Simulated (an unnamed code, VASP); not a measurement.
# H3C2N (liquid acetonitrile at 293 K): VASP beside the unnamed code, part 2 of 2

One calculation is typed for both programs; each brings its own data sets. How far apart do they land? The cell is taken from a series of runs on this material, whose earlier steps may have relaxed, scaled, displaced or heated it; both programs get it as it stands.

VASP 6.6.1 and the unnamed code.

So far. Step 3 (VASP: single point, r2SCAN with D3(BJ), pair 1): The run ends at a pressure of -0.60 GPa, with forces up to 4.7 eV/Å.

## Step 5: VASP: single point, r2SCAN with D3(BJ), pair 2

Level of this step: r2SCAN with D3(BJ); plane waves and PAW (C, N, H) (VASP).

A single point takes one fixed geometry, so differences don't come from the geometry; what else differs is listed under the comparison.

Contents of INCAR:

```
SYSTEM = H3C2N
PREC = Accurate
ENCUT = 660
EDIFF = 1E-06
NELM = 120
ISMEAR = 0
SIGMA = 0.01
LREAL = Auto
ALGO = Normal
METAGGA = R2SCAN
IVDW = 12
VDW_S6 = 1
VDW_S8 = 0.78981345
VDW_A1 = 0.49484001
VDW_A2 = 5.73083694
LASPH = .TRUE.
NBANDS = 208
LORBIT = 11
LWAVE = .FALSE.
LCHARG = .FALSE.
ISIF = 2
GGA_COMPAT = .FALSE.
EFERMI = MIDGAP
LMIXTAU = .TRUE.
NCORE = 2
```

Contents of POSCAR:

```
H3C2N
1.0
   11.3816900000      0.0000000000      0.0000000000
    0.0000000000     11.3816900000      0.0000000000
    0.0000000000      0.0000000000     11.3816900000
C N H
34 17 51
Direct
    0.8318500000      0.5204500000      0.3102400000
    0.7785300000      0.5303700000      0.1954500000
    0.8916700000      0.0403600000      0.2772000000
    0.8323300000      0.1058600000      0.1859200000
    0.4058200000      0.1014700000      0.2328000000
    0.3993000000      0.2141400000      0.2911700000
    0.6968600000      0.4588700000      0.8296100000
    0.6030200000      0.5442600000      0.8343700000
    0.4719000000      0.6737000000      0.1370800000
    0.4291700000      0.7826000000      0.0878800000
    0.9089600000      0.1323600000      0.8299900000
    0.8097400000      0.0703700000      0.7809400000
    0.2001200000      0.1904300000      0.5811700000
    0.1800100000      0.0907900000      0.6572700000
    0.7176000000      0.8266100000      0.9887900000
    0.7972300000      0.7677600000      0.9094300000
    0.9602200000      0.5388200000      0.6257800000
    0.0550000000      0.4898700000      0.6945900000
    0.1685300000      0.7460000000      0.8875900000
    0.1706800000      0.6779000000      0.9947100000
    0.4492400000      0.9164600000      0.7463500000
    0.4367300000      0.9343000000      0.6212800000
    0.3998200000      0.5146400000      0.5589400000
    0.5259600000      0.5074400000      0.5474900000
    0.6355700000      0.2033200000      0.5287600000
    0.7583600000      0.2342000000      0.5373200000
    0.0137200000      0.3683100000      0.0403000000
    0.0722300000      0.2668300000      0.0894400000
    0.3529600000      0.3683900000      0.9567100000
    0.4028300000      0.3221100000      0.8494500000
[... 66 atom lines left out ...]
    0.7071500000      0.8630200000      0.5947700000
    0.8373000000      0.7879200000      0.5538700000
    0.7079000000      0.7069100000      0.5867100000
    0.2232100000      0.8504800000      0.2434800000
    0.2723900000      0.7192000000      0.3087000000
    0.2781100000      0.8527500000      0.3900900000
```

Contents of KPOINTS:

```
Automatic mesh
0
Gamma
1 1 1
0 0 0
```

Potentials, in the order of the species: C, N and H (PBE family, release 64).

On the command line:

```
$ mpirun -np 8 vasp_gam
```

Numbers of over 12 decimals in the logs are rounded to 6 here.

The log of the run:

```text
[banner, memory and clock lines left out]
running    8 mpi-ranks, on    1 nodes
[...]
[... a notice as in an earlier step ...]

 LDA part: xc-table for (None), standard interpolation
 POSCAR, INCAR and KPOINTS ok, starting setup
[...]
entering main loop
       N       E                     dE             d eps       ncg     rms          rms(c)
DAV:   1     0.209804466230E+04    0.20980E+04   -0.14927E+05   424   0.141E+03
DAV:   2    -0.490555760466E+03   -0.25886E+04   -0.24661E+04   544   0.297E+02
DAV:   3    -0.789807078033E+03   -0.29925E+03   -0.29689E+03   536   0.105E+02
DAV:   4    -0.797586796278E+03   -0.77797E+01   -0.77442E+01   512   0.193E+01
[...]
DAV:  26    -0.668604424784E+03   -0.67568E-05   -0.75328E-06   432   0.864E-03    0.138E-03
DAV:  27    -0.668604428794E+03   -0.40101E-05   -0.17250E-06   304   0.431E-03    0.108E-03
DAV:  28    -0.668604428319E+03    0.47493E-06   -0.47978E-07   336   0.225E-03
   1 F= -.67087562E+03 E0= -.67087562E+03  d E =0.000000E+00
```

From OUTCAR (step 5):

```text
  FREE ENERGIE OF THE ION-ELECTRON SYSTEM (eV)
  ---------------------------------------------------
  free  energy   TOTEN  =      -670.8756239982 eV

  energy  without entropy=     -670.8756239982  energy(sigma->0) =     -670.87562400

[... 1 part as in an earlier step ...]
```

The run ends at a pressure of -0.07 GPa, with forces up to 0.62 eV/Å.

## Step 6: unnamed code: single point, r2SCAN with D3(BJ), pair 2

The same cell, functional and mesh now go to the unnamed code, which takes its cutoff from its data sets.

The cell is taken from a series of runs on this material, whose earlier steps may have relaxed, scaled, displaced or heated it; both programs get it as it stands.

Contents of input.yaml:

```yaml
crystal:
  lattice:
    - [11.38169, 0.0, 0.0]
    - [0.0, 11.38169, 0.0]
    - [0.0, 0.0, 11.38169]
  atoms:
    - { symbol: C, position: [0.83185, 0.52045, 0.31024] }
    - { symbol: C, position: [0.77853, 0.53037, 0.19545] }
    - { symbol: "N", position: [0.73666, 0.5377, 0.1034] }
    - { symbol: H, position: [0.88626, 0.44165, 0.3142] }
    - { symbol: H, position: [0.76401, 0.51419, 0.37772] }
    - { symbol: H, position: [0.88612, 0.59754, 0.32758] }
    - { symbol: C, position: [0.89167, 0.04036, 0.2772] }
    - { symbol: C, position: [0.83233, 0.10586, 0.18592] }
    - { symbol: "N", position: [0.78575, 0.15789, 0.11235] }
    - { symbol: H, position: [0.85114, 0.95413, 0.28709] }
    - { symbol: H, position: [0.88624, 0.08729, 0.3606] }
    - { symbol: H, position: [0.98393, 0.03083, 0.25345] }
    - { symbol: C, position: [0.40582, 0.10147, 0.2328] }
    - { symbol: C, position: [0.3993, 0.21414, 0.29117] }
    - { symbol: "N", position: [0.39412, 0.30361, 0.33863] }
    - { symbol: H, position: [0.42032, 0.03258, 0.29787] }
    - { symbol: H, position: [0.47816, 0.10051, 0.1701] }
    - { symbol: H, position: [0.32411, 0.08479, 0.18574] }
    - { symbol: C, position: [0.69686, 0.45887, 0.82961] }
    - { symbol: C, position: [0.60302, 0.54426, 0.83437] }
    - { symbol: "N", position: [0.5279, 0.61238, 0.83723] }
    - { symbol: H, position: [0.70587, 0.42731, 0.73962] }
    - { symbol: H, position: [0.67713, 0.38554, 0.88788] }
    - { symbol: H, position: [0.77801, 0.50057, 0.85859] }
    - { symbol: C, position: [0.4719, 0.6737, 0.13708] }
    - { symbol: C, position: [0.42917, 0.7826, 0.08788] }
    - { symbol: "N", position: [0.39533, 0.86992, 0.04887] }
    - { symbol: H, position: [0.3978, 0.61596, 0.15588] }
    - { symbol: H, position: [0.52178, 0.69171, 0.2169] }
    - { symbol: H, position: [0.53005, 0.6305, 0.07444] }
    - { symbol: C, position: [0.90896, 0.13236, 0.82999] }
    - { symbol: C, position: [0.80974, 0.07037, 0.78094] }
    - { symbol: "N", position: [0.73014, 0.02088, 0.74239] }
    - { symbol: H, position: [0.88723, 0.16131, 0.91872] }
    - { symbol: H, position: [0.92972, 0.20783, 0.77464] }
    - { symbol: H, position: [0.9855, 0.07482, 0.8325] }
    - { symbol: C, position: [0.20012, 0.19043, 0.58117] }
    - { symbol: C, position: [0.18001, 0.09079, 0.65727] }
    - { symbol: "N", position: [0.16343, 0.0117, 0.71851] }
    - { symbol: H, position: [0.11903, 0.21354, 0.53566] }
    - { symbol: H, position: [0.26832, 0.16952, 0.51731] }
    - { symbol: H, position: [0.22879, 0.26523, 0.63361] }
    - { symbol: C, position: [0.7176, 0.82661, 0.98879] }
    - { symbol: C, position: [0.79723, 0.76776, 0.90943] }
    - { symbol: "N", position: [0.86045, 0.72043, 0.84589] }
    - { symbol: H, position: [0.74115, 0.91906, 0.99712] }
    - { symbol: H, position: [0.72041, 0.78495, 0.07506] }
    - { symbol: H, position: [0.62846, 0.82094, 0.95427] }
    - { symbol: C, position: [0.96022, 0.53882, 0.62578] }
    - { symbol: C, position: [0.055, 0.48987, 0.69459] }
    - { symbol: "N", position: [0.13021, 0.45104, 0.75058] }
    - { symbol: H, position: [0.90756, 0.59602, 0.68187] }
    - { symbol: H, position: [0.90601, 0.46797, 0.59068] }
    - { symbol: H, position: [0.99523, 0.59105, 0.55341] }
    - { symbol: C, position: [0.16853, 0.746, 0.88759] }
    - { symbol: C, position: [0.17068, 0.6779, 0.99471] }
    - { symbol: "N", position: [0.17278, 0.62371, 0.08045] }
    - { symbol: H, position: [0.23173, 0.70967, 0.82549] }
    - { symbol: H, position: [0.19246, 0.83678, 0.90608] }
    - { symbol: H, position: [0.0808, 0.74341, 0.84922] }
    - { symbol: C, position: [0.44924, 0.91646, 0.74635] }
    - { symbol: C, position: [0.43673, 0.9343, 0.62128] }
    - { symbol: "N", position: [0.42663, 0.94915, 0.5214] }
    - { symbol: H, position: [0.52365, 0.96775, 0.778] }
    - { symbol: H, position: [0.465, 0.82382, 0.76558] }
    - { symbol: H, position: [0.36932, 0.94471, 0.79072] }
    - { symbol: C, position: [0.39982, 0.51464, 0.55894] }
    - { symbol: C, position: [0.52596, 0.50744, 0.54749] }
    - { symbol: "N", position: [0.62674, 0.50161, 0.53808] }
    - { symbol: H, position: [0.35946, 0.46424, 0.48814] }
    - { symbol: H, position: [0.37215, 0.60622, 0.55429] }
    - { symbol: H, position: [0.3731, 0.47815, 0.64331] }
    - { symbol: C, position: [0.63557, 0.20332, 0.52876] }
    - { symbol: C, position: [0.75836, 0.2342, 0.53732] }
    - { symbol: "N", position: [0.85676, 0.25833, 0.54341] }
    - { symbol: H, position: [0.59023, 0.2239, 0.61068] }
    - { symbol: H, position: [0.62638, 0.10947, 0.51198] }
    - { symbol: H, position: [0.59436, 0.25294, 0.458] }
    - { symbol: C, position: [0.01372, 0.36831, 0.0403] }
    - { symbol: C, position: [0.07223, 0.26683, 0.08944] }
    - { symbol: "N", position: [0.11933, 0.18591, 0.12842] }
    - { symbol: H, position: [0.91878, 0.35859, 0.04905] }
    - { symbol: H, position: [0.03661, 0.37758, 0.94762] }
    - { symbol: H, position: [0.04232, 0.44785, 0.08548] }
    - { symbol: C, position: [0.35296, 0.36839, 0.95671] }
    - { symbol: C, position: [0.40283, 0.32211, 0.84945] }
    - { symbol: "N", position: [0.44323, 0.28588, 0.76383] }
    - { symbol: H, position: [0.28976, 0.43717, 0.93561] }
    - { symbol: H, position: [0.42217, 0.40517, 0.01174] }
    - { symbol: H, position: [0.30836, 0.2987, 0.005] }
    - { symbol: C, position: [0.74174, 0.78737, 0.54725] }
    - { symbol: C, position: [0.70874, 0.79217, 0.42474] }
    - { symbol: "N", position: [0.68407, 0.79619, 0.32642] }
    - { symbol: H, position: [0.70715, 0.86302, 0.59477] }
    - { symbol: H, position: [0.8373, 0.78792, 0.55387] }
    - { symbol: H, position: [0.7079, 0.70691, 0.58671] }
    - { symbol: C, position: [0.22782, 0.80213, 0.326] }
    - { symbol: C, position: [0.111, 0.77842, 0.36974] }
    - { symbol: "N", position: [0.01801, 0.75904, 0.40517] }
    - { symbol: H, position: [0.22321, 0.85048, 0.24348] }
    - { symbol: H, position: [0.27239, 0.7192, 0.3087] }
    - { symbol: H, position: [0.27811, 0.85275, 0.39009] }
kpoints:
  mp_grid: { grid: [1, 1, 1] }
hamiltonian:
  xc: r2scan
  dispersion: d3bj
scf:
  occupations: { method: fixed }
output:
  forces: true
  stress: true
  populations: true
  dos:
    method: { smearing: { sigma: 0.15 } }
    de: 0.1
    projected: { site_lists: { C: [C], H: [H], "N": ["N"] } }
  eigenvalues: true
  write_density: true
  write_potential: true
  volumetric_format: npy
  elf: true
```

On the command line:

```
$ dft run input.yaml --threads 4 --pin off --max-ram 8192MiB --backend cpu --events-out ev --progress --plain --runs-dir out
```

The log of the run:

```text
[...]
Crystal: 102 atoms, lattice volume = 1474.417 Å³
Basis set: ecut = 500 eV, 37529 PW (Γ), exchange–correlation on 360×360×360 points (64 copies of the dense FFT grid, shifted against one another)
Bands: 238, of which v1, the nominal top of the filled ones, is band 136 counted from 1 (135 counted from 0)
Symmetry: 1 space group operations
[...]
k-points: 1
[...]
P = ⅓ Tr σ = -0.4411 GPa (-4.411 kbar)
--- Band table (eV) ---
  k-point 0: bands = [... 132 lower, -4.3529, -4.3383, -4.3220, -4.2656, 2.8683, 3.1956, 3.2764, 3.3148, ... 98 higher]
--- Löwdin populations: 102 sites ---
  site symbol       q [e]
     0      C      4.4921
     1      C      3.7469
     2      N      5.2547
     3      H      0.7563
     4      H      0.7454
     5      H      0.7482
     6      C      4.4875
     7      C      3.7538
[...]
98      N      5.2474
    99      H      0.7463
   100      H      0.7548
   101      H      0.7442
  spilling = 0.016388 (of n_electrons = 272.000000)
```

It took 35 s on 4 threads of Intel Xeon Platinum 8488C (Sapphire Rapids), shared host; peak memory 4 GiB.

## Step 7: Differences

The two programs side by side:

```
              quantity  unnamed  VASP  difference
        pressure (GPa)   -0.44  -0.07       -0.37
gap on the k mesh (eV)   7.134  7.159      -0.025
```

Forces on 8 of the 102 atoms, those with the largest forces and the largest differences (eV/Å; atoms numbered as in POSCAR):

```csv
atom,"unnamed code x, y, z","VASP x, y, z"
C12,"0.000, 0.000, -0.007","0.472, 0.294, 0.222"
C18,"-0.006, 0.003, -0.004","-0.444, 0.228, -0.330"
C24,"0.003, 0.001, 0.000","-0.591, 0.036, 0.054"
C30,"-0.006, 0.008, 0.014","-0.245, 0.221, 0.521"
C32,"-0.003, -0.005, 0.003","0.141, -0.028, 0.577"
C34,"-0.013, -0.001, 0.004","0.536, 0.113, -0.206"
N43,"0.005, -0.004, 0.006","0.440, -0.230, 0.330"
N49,"0.004, -0.005, -0.013","0.243, -0.218, -0.516"
```

The forces differ by 199 meV/Å r.m.s., where the r.m.s. force is 0.005 eV/Å in the unnamed code and 0.199 eV/Å in VASP: the atoms lie near their places of rest in the unnamed code, so a percentage would say little (all taken over all components). A gap on the mesh is an upper bound, since the band edges may lie between its points.

## Step 8: Results

```
r.m.s. force difference (single point, r2SCAN with D3(BJ), pair 1) : 21 % of the r.m.s. force
r.m.s. force difference (single point, r2SCAN with D3(BJ), pair 2) : 199 meV/Å
```

What this shows: The r.m.s. force difference is 199 meV/Å (single point, r2SCAN with D3(BJ), pair 2), beyond the 12 meV/Å picked in this series as the mark of a large difference. What causes the difference of the single point, r2SCAN with D3(BJ), pair 1 pair stays open here. What causes the difference of the single point, r2SCAN with D3(BJ), pair 2 pair stays open here. How closely two codes agree says nothing of how well the functional describes the real material.

[Lines on the potential files, build, host, timing and source positions are cut from VASP's logs without a mark.]

[Logs are printed without paths, hosts, clocks, repeated set-up lines and the standing remarks that a program may print on its own settings, such as how far it seeks lower states.]

[Hosts, paths, dates, database ids (printed as entryN), source tags and the programs' standing remarks are cut or masked in the printed files.]

[VASP runs that did not converge can be left out without a line of their own.]
